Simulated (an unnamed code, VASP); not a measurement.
# Si7H18C7 (SiC wire along [111], 14 atoms a period, H-terminated) in two plane-wave programs, part 2 of 2

Wanted: the spread between two codes on one cell, functional and k mesh. Of the first pair: The structure shown is the start of the unnamed-code relaxation below; VASP solves that cell, so the two are compared at the walk's first step.

VASP 6.6.1 and the unnamed code.

So far. Step 4 (Side by side): The forces differ by 12 meV/Å r.m.s., which is 3.9 % of the r.m.s. force of 0.304 eV/Å (both taken over all components). Step 5 (unnamed code: relaxation, PBE): This is the run of step 2 again, met here at its other cell.

### 6. VASP: single point, PBE, cell relaxed in part, pair 2

Level of this step: PBE; plane waves and PAW (Si, C, H) (VASP).

The same cell, functional, mesh and smearing now go to VASP, with its own data sets.

INCAR reads:

```
SYSTEM = Si7H18C7
PREC = Accurate
ENCUT = 600
EDIFF = 1E-06
NELM = 120
ISMEAR = -1
SIGMA = 0.05
LREAL = Auto
ALGO = Normal
GGA = PE
NBANDS = 60
LORBIT = 11
LWAVE = .FALSE.
LCHARG = .FALSE.
ISIF = 2
LASPH = .TRUE.
GGA_COMPAT = .FALSE.
EFERMI = MIDGAP
KPAR = 4
```

POSCAR reads:

```
Si7H18C7
1.0
   12.2980000000      0.0000000000      0.0000000000
    0.0000000000     12.8180000000      0.0000000000
    0.0000000000      0.0000000000      7.7375585282
Si C H
7 7 18
Direct
    0.3753808554      0.4438564349      0.0053284706
    0.6245888666      0.4438564349      0.0053284706
    0.3743488945      0.5824909075      0.3359742417
    0.4999848610      0.3737076043      0.3359943798
    0.6256208275      0.5824909075      0.3359742417
    0.4999848610      0.5128970527      0.6698705765
    0.4999848610      0.6509430002      0.0053211483
    0.3766138532      0.4445337181      0.2488116291
    0.4999848610      0.6495613502      0.2488018188
    0.6233558689      0.4445337181      0.2488116291
    0.3760792363      0.5815149157      0.5795562990
    0.4999848610      0.3756128854      0.5795720613
    0.6238904858      0.5815149157      0.5795562990
    0.4999848610      0.5128706970      0.9169517797
    0.2744021758      0.6377942820      0.2720514986
    0.4999848610      0.2629726574      0.2721169086
    0.7255675463      0.6377942820      0.2720514986
    0.3027094439      0.4036106882      0.2932621587
    0.4999848610      0.7314376631      0.2932205217
    0.6972602782      0.4036106882      0.2932621587
    0.3013878733      0.5434813458      0.6265640647
    0.3730714697      0.6625954137      0.6265514436
    0.4283004504      0.3325858807      0.6265946058
    0.5716692717      0.3325858807      0.6265946058
    0.6268982524      0.6625954137      0.6265514436
    0.6985818487      0.5434813458      0.6265640647
    0.2743275405      0.4965019456      0.9406167762
    0.3724078133      0.3335500018      0.9406389053
    0.4019019767      0.7085142818      0.9405890314
    0.5980677453      0.7085142818      0.9405890314
    0.6275619087      0.3335500018      0.9406389053
    0.7256421816      0.4965019456      0.9406167762
```

KPOINTS reads:

```
Automatic mesh
0
Gamma
1 1 11
0 0 0
```

PAW data sets: Si, C and H (PBE family, release 64).

Launch:

```
mpirun -np 4 vasp_std
```

Log:

```text
[... set-up lines as in an earlier step ...]
 entering main loop
       N       E                     dE             d eps       ncg     rms          rms(c)
DAV:   1     0.474091379005E+03    0.47409E+03   -0.24990E+04   744   0.968E+02
DAV:   2    -0.808863536003E+02   -0.55498E+03   -0.53416E+03  1096   0.191E+02
DAV:   3    -0.180819365906E+03   -0.99933E+02   -0.99206E+02   928   0.809E+01
DAV:   4    -0.187442626623E+03   -0.66233E+01   -0.66039E+01  1000   0.250E+01
[...]
DAV:  21    -0.167429659189E+03   -0.12377E-04   -0.12787E-06   776   0.324E-03    0.143E-03
DAV:  22    -0.167429663540E+03   -0.43509E-05   -0.74403E-07   656   0.224E-03    0.384E-04
DAV:  23    -0.167429664130E+03   -0.58995E-06   -0.11133E-07   768   0.986E-04
   1 F= -.16742966E+03 E0= -.16742966E+03  d E =-.106264E-20
```

From OUTCAR (step 6):

```text
  Total       -0.3209458     -0.3502188     -0.1113484      0.0000000     -0.0000092      0.0000000
  in kB       -0.4215834     -0.4600355     -0.1462635      0.0000000     -0.0000121      0.0000000
  external PRESSURE =      -0.3426275 kB  Pullay stress =       0.0000000 kB

 POSITION                                       TOTAL-FORCE (eV/Angst)
 -----------------------------------------------------------------------------------
      4.61643      5.68935      0.04123        -0.012057     -0.006480     -0.014425
      7.68119      5.68935      0.04123         0.012057     -0.006480     -0.014425
      4.60374      7.46637      2.59962        -0.007699      0.006326     -0.003262
      6.14881      4.79018      2.59978        -0.000000     -0.002730     -0.005876
      7.69388      7.46637      2.59962         0.007699      0.006326     -0.003262
      6.14881      6.57431      5.18316        -0.000000     -0.001476     -0.029071
      6.14881      8.34379      0.04117        -0.000000      0.012047     -0.012398
      4.63160      5.69803      1.92519         0.022745      0.012380     -0.007227
      6.14881      8.32608      1.92512        -0.000000     -0.026252     -0.006758
      7.66603      5.69803      1.92519        -0.022745      0.012380     -0.007227
      4.62502      7.45386      4.48435         0.036688     -0.022203      0.006152
      6.14881      4.81461      4.48447        -0.000000      0.042879      0.003939
      7.67261      7.45386      4.48435        -0.036688     -0.022203      0.006152
      6.14881      6.57398      7.09497        -0.000000     -0.001016      0.007345
[...]
-----------------------------------------------------------------------------------
    total drift:                               -0.000002      0.007966     -0.008995

  FREE ENERGIE OF THE ION-ELECTRON SYSTEM (eV)
  ---------------------------------------------------
  free  energy   TOTEN  =      -167.4296641301 eV

  energy  without entropy=     -167.4296641301  energy(sigma->0) =     -167.42966413

[... 1 part as in an earlier step ...]

[... 2 further parts left out ...]
[key lines of the parts left out:]
E-fermi :  -1.9497
```

### 7. Side by side

What differs besides the data sets and the points named for the pairs above, as far as they apply: the cutoff is 420 eV in the unnamed code and 600 eV in VASP (PREC = Accurate, projectors in real space); the unnamed code's pressure holds a Pulay correction, VASP's none. Total energies have different zeros and are not compared.

The two programs side by side:

| quantity | unnamed code | VASP | difference |
| --- | --- | --- | --- |
| pressure (GPa) | 0.00 | -0.03 | +0.03 |
| gap on the k mesh (eV) | 4.865 | 4.865 | 0.000 |

The largest component of a force difference here is 20 meV/Å. A gap on the mesh is an upper bound, since the band edges may lie between its points.

### 8. What came out

| Quantity | Value |
| --- | --- |
| r.m.s. force difference (single point, PBE, start cell, pair 1) | 3.9 % of the r.m.s. force |
| difference in gap on the k mesh (single point, PBE, cell relaxed in part, pair 2) | 3.4e-4 eV |
| r.m.s. force difference (single point, PBE, cell relaxed in part, pair 2) | 9.3 meV/Å |

The r.m.s. force difference is 3.9 % of the r.m.s. force (single point, PBE, start cell, pair 1), beyond the 3 % picked in this series as the mark of a large difference. What causes the difference of the single point, PBE, start cell, pair 1 pair stays open here. Such differences can come from data sets, numerical settings and the points named under the comparisons, not from the functional's error against experiment.

[Lines on the potential files, build, host, timing and source positions are cut from VASP's logs without a mark.]

[Logs are printed without paths, hosts, clocks, repeated set-up lines and the standing remarks that a program may print on its own settings, such as how far it seeks lower states.]

[Hosts, paths, dates, database ids (printed as entryN), source tags and the programs' standing remarks are cut or masked in the printed files.]

[VASP runs that did not converge can be left out without a line of their own.]
